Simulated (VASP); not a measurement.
Input:

```yaml
crystal:
  lattice:
    - [0.00000, 3.37087, 3.37087]
    - [3.37087, 0.00000, 3.37087]
    - [3.37087, 3.37087, 0.00000]
  atoms:
    - { symbol: Mg, position: [0.25000, 0.25000, 0.25000] }
    - { symbol: Mg, position: [0.75000, 0.75000, 0.75000] }
    - { symbol: Sn, position: [0.00000, 0.00000, 0.00000] }
```

Level of theory: PBEsol GGA, VASP's PBE PAW potentials (set 64) (plane waves; VASP). Run with 530 eV cut-off, 9×9×9 Γ-centred mesh, first-order Methfessel-Paxton smearing of 0.10 eV, potentials Mg Sn_d.

Finite-difference elastic constants of metals are sensitive to mesh and smearing; shear constants can be off by tens of GPa.

Question: Give the elastic stiffness tensor with the ions relaxed (GPa, in the frame of the cell).

Answer: 
```
      xx    yy    zz    yz    xz    xy
--  ----  ----  ----  ----  ----  ----
xx  74.7  28.6  28.6   0.0   0.0   0.0
yy  28.6  74.7  28.6   0.0   0.0   0.0
zz  28.6  28.6  74.7   0.0   0.0   0.0
yz   0.0   0.0   0.0  30.7   0.0   0.0
xz   0.0   0.0   0.0   0.0  30.7   0.0
xy   0.0   0.0   0.0   0.0   0.0  30.7
```

Question: Predict the Hill bulk modulus, Hill shear modulus, Young's modulus, Poisson's ratio.

Answer: 
| Quantity | Result |
|---|---|
| Hill bulk modulus | 43.9 GPa |
| Hill shear modulus | 27.4 GPa |
| Young's modulus | 68.0 GPa |
| Poisson's ratio | 0.242 |

The compound is Mg2Sn in the antifluorite structure. It was relaxed first.
